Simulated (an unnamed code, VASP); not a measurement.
# Cross-check of Al5In4Ga7P16 (random zinc-blende (Al, Ga, In)P solid solution) between VASP and the unnamed code, part 3 of 3

Wanted: the spread between two codes on one cell, functional and k mesh. Of the first pair: The structure shown is the start of the unnamed-code relaxation below; VASP solves that cell, so the two are compared at the walk's first step.

VASP 6.6.1 and the unnamed code.

So far. Step 3 (VASP: single point, PBE, start cell, pair 1): The run ends at a pressure of 9.75 GPa, with forces up to 0.19 eV/Å. Step 6 (VASP: single point, PBE, relaxed atoms in a fixed cell …): The run ends at a pressure of 9.78 GPa, with forces up to 0.041 eV/Å.

## (9) VASP: single point, PBE, start cell, pair 3

Level of this step: PBE; plane waves and PAW (Ga_d, P, In_d, Al) (VASP).

The same cell, functional and mesh now go to VASP, with its own data sets.

INCAR reads:

```
SYSTEM = Al5In4Ga7P16
PREC = Accurate
ENCUT = 400
EDIFF = 1E-06
NELM = 120
ISMEAR = 0
SIGMA = 0.01
LREAL = Auto
ALGO = Normal
GGA = PE
NBANDS = 288
LORBIT = 11
LWAVE = .FALSE.
LCHARG = .FALSE.
ISIF = 2
LASPH = .TRUE.
GGA_COMPAT = .FALSE.
EFERMI = MIDGAP
NCORE = 2
```

POSCAR reads:

```
Al5In4Ga7P16
1.0
   11.2608500000      0.1151900000     -0.0000900000
    0.1150300000     11.2454900000     -0.0028200000
   -0.0001200000     -0.0028200000     11.2370600000
Ga P In Al
14 32 8 10
Direct
    0.9926416313      0.9972317341      0.0006675706
    0.9968474003      0.9980966192      0.5008520332
    0.9901656721      0.2502210904      0.7503381435
    0.9992930077      0.7488599474      0.2502168469
    0.2498411932      0.5016619680      0.2531389147
    0.9945831566      0.7505719868      0.7502857621
    0.2475030508      0.7499359088      0.4988081486
    0.5070329623      0.0025888881      0.9994476254
    0.5042442480      0.2504668076      0.2503102856
    0.7498998490      0.0019136960      0.2487281271
    0.7479406171      0.2501323159      0.9984882779
    0.7496902070      0.4979632420      0.2473308613
    0.7515602621      0.7494775870      0.9982042605
    0.5021236994      0.4965699902      0.5008823944
    0.1227396219      0.1100811663      0.1258978305
    0.1239055402      0.3874077400      0.3767892706
    0.3817897237      0.1179458058      0.3676377067
    0.3828659970      0.3835468928      0.1330077494
    0.1105609876      0.1266131784      0.6250893917
    0.1099029831      0.3747198733      0.8752882517
    0.3905125569      0.1260663899      0.8728609310
    0.3896763425      0.3711072585      0.6275824453
    0.1177540163      0.6164074712      0.1305456113
    0.1244818184      0.8751969086      0.3748737889
    0.3694129764      0.6184637979      0.3833811793
    0.3760015366      0.8894886587      0.1232032398
    0.1156025756      0.6336700814      0.6194411487
    0.1102784521      0.8734760149      0.8754490167
    0.3895506053      0.6253531247      0.8775336748
    0.3836183305      0.8667786461      0.6168765532
    0.6279624908      0.1271279567      0.1245267906
    0.6276491559      0.3745287734      0.3753484149
    0.8666801325      0.1190207209      0.3826991793
    0.8666929865      0.3791560441      0.1169742995
    0.6264135956      0.1236680291      0.6255911351
    0.6269492442      0.3740210645      0.8753278139
    0.8709573212      0.1250588771      0.8772784921
    0.8719958062      0.3769522074      0.6232183049
    0.6321180293      0.6200816999      0.1192309662
    0.6264785745      0.8872796273      0.3752635041
    0.8782382305      0.6184055804      0.3680965435
    0.8723816280      0.8733071728      0.1264958308
    0.6205328668      0.6167808563      0.6319620230
    0.6272682850      0.8748227831      0.8744300960
    0.8731522986      0.6247734107      0.8728920594
    0.8783984879      0.8820517199      0.6335168133
    0.9956866757      0.2499503283      0.2507323510
    0.2516905507      0.2499415433      0.0026098897
    0.2504193915      0.9976056162      0.7481526116
    0.2518590852      0.2487392735      0.4988158924
    0.2479819817      0.7494775186      0.0024771466
    0.2494619467      0.5019234531      0.7484731661
    0.4993841159      0.7497211857      0.2504088399
    0.7510764805      0.7493760446      0.5025941694
    0.2499293299      0.9981173627      0.2511277135
    0.9932696102      0.5012590182      0.9992918917
    0.9970930718      0.5028642231      0.4999090345
    0.5021012947      0.0015003038      0.4995389737
    0.5095111087      0.2491688543      0.7505120122
    0.7494881443      0.0018841983      0.7525787677
    0.7479957929      0.2494293201      0.5023262944
    0.5063190774      0.4982779075      0.0007520394
    0.5041642083      0.7491306086      0.7501568847
    0.7495473066      0.4976999320      0.7517598885
```

KPOINTS reads:

```
Automatic mesh
0
Gamma
1 1 1
0 0 0
```

PAW data sets: Ga_d, P, In_d and Al (PBE family, release 64).

Run with:

```sh
$ mpirun -np 8 vasp_gam
```

Numbers of over 12 decimals in the logs are rounded to 6 here.

What it wrote:

```text
[... set-up lines as in an earlier step ...]
 entering main loop
       N       E                     dE             d eps       ncg     rms          rms(c)
DAV:   1     0.701159095249E+04    0.70116E+04   -0.16593E+05   592   0.197E+03
DAV:   2     0.152857762310E+04   -0.54830E+04   -0.53071E+04   600   0.592E+02
DAV:   3    -0.628869681193E+02   -0.15915E+04   -0.14649E+04   736   0.243E+02
DAV:   4    -0.286702479067E+03   -0.22382E+03   -0.21572E+03   720   0.899E+01
[...]
DAV:  16    -0.293683927079E+03   -0.18934E-05   -0.26735E-05   632   0.311E-02    0.139E-02
DAV:  17    -0.293683928457E+03   -0.13788E-05   -0.79193E-06   616   0.213E-02    0.125E-02
DAV:  18    -0.293683928534E+03   -0.76288E-07   -0.37662E-06   480   0.906E-03
   1 F= -.29368393E+03 E0= -.29368393E+03  d E =0.000000E+00
```

OUTCAR, selected parts (step 9):

```text
  Total       -0.6775635     -0.6784492     -0.7737416    -13.5680596      0.0321505     -0.0240521
  in kB       -0.7629635     -0.7639609     -0.8712640    -15.2781771      0.0362028     -0.0270837
  external PRESSURE =      -0.7993962 kB  Pullay stress =       0.0000000 kB

 POSITION                                       TOTAL-FORCE (eV/Angst)
 -----------------------------------------------------------------------------------
     11.29270     11.32870      0.00460        -0.003832      0.004158      0.114388
     11.34010     11.33750      5.62520         0.015052     -0.007750      0.116906
     11.17880      2.92580      8.43080         0.001221      0.004444      0.113146
     11.33900      8.53570      2.80950        -0.019279     -0.007314      0.092953
      2.87110      5.66950      2.84310        -0.005644     -0.005940      0.131065
     11.28610      8.55300      8.42880         0.015577     -0.001876      0.137465
      2.87330      8.46050      5.60300        -0.012377     -0.001136      0.111531
      5.70980      0.08470     11.23080         0.006832     -0.004636      0.115809
      5.70700      2.87400      2.81200         0.001019     -0.000764      0.100917
      8.44470      0.10720      2.79490        -0.007455     -0.011416      0.122753
      8.45110      2.89620     11.21930         0.004595      0.004334      0.126469
      8.49940      5.68550      2.77780         0.007407      0.004316      0.119520
      8.54930      8.51200     11.21470        -0.007196     -0.005025      0.100816
      5.71140      5.64060      5.62700        -0.003734     -0.012958      0.120729
[...]
-----------------------------------------------------------------------------------
    total drift:                                0.001197      0.002714      0.004920

  FREE ENERGIE OF THE ION-ELECTRON SYSTEM (eV)
  ---------------------------------------------------
  free  energy   TOTEN  =      -293.6839285337 eV

  energy  without entropy=     -293.6839285337  energy(sigma->0) =     -293.68392853

[... 1 part as in an earlier step ...]

[... 1 further part left out ...]
```

The run ends at a pressure of -0.08 GPa, with forces up to 0.17 eV/Å.

## (10) Differences

Forces on 9 of the 64 atoms, those with the largest forces and the largest differences (eV/Å; atoms numbered as in POSCAR):

```
atom         unnamed x, y, z            VASP x, y, z
 P17  -0.001, -0.013, -0.141  -0.004, -0.016, -0.137
 P22   -0.003, 0.004, -0.163   -0.003, 0.004, -0.161
 P26  -0.008, -0.001, -0.162  -0.010, -0.005, -0.158
 P30   0.013, -0.002, -0.128    0.014, 0.001, -0.124
 P40   0.000, -0.004, -0.164  -0.001, -0.005, -0.161
In47     0.003, 0.003, 0.160     0.002, 0.002, 0.156
In50     0.012, 0.000, 0.172     0.013, 0.001, 0.167
In51     0.008, 0.001, 0.173     0.009, 0.002, 0.172
In54    0.008, -0.006, 0.169    0.008, -0.005, 0.166
```

The forces differ by 1.8 meV/Å r.m.s., which is 2.3 % of the r.m.s. force of 0.077 eV/Å (both taken over all components).

## (11) Outcome

```
r.m.s. force difference (single point, PBE, start cell, pair 1)                            : 1.9 meV/Å
difference in gap on the k mesh (single point, PBE, relaxed atoms in a fixed cell, pair 2) : 0.0018 eV
r.m.s. force difference (single point, PBE, start cell, pair 3)                            : 1.8 meV/Å
```

**Reading.** The r.m.s. force difference is 1.9 meV/Å (single point, PBE, start cell, pair 1), within the 12 meV/Å picked in this series as the mark of a large difference. 13 further pairs of this series are not shown here. Such differences can come from data sets, numerical settings and the points named under the comparisons, not from the functional's error against experiment.

[Lines on the potential files, build, host, timing and source positions are cut from VASP's logs without a mark.]

[Logs are printed without paths, hosts, clocks, repeated set-up lines and the standing remarks that a program may print on its own settings, such as how far it seeks lower states.]

[Hosts, paths, dates, database ids (printed as entryN), source tags and the programs' standing remarks are cut or masked in the printed files.]

[VASP runs that did not converge can be left out without a line of their own.]
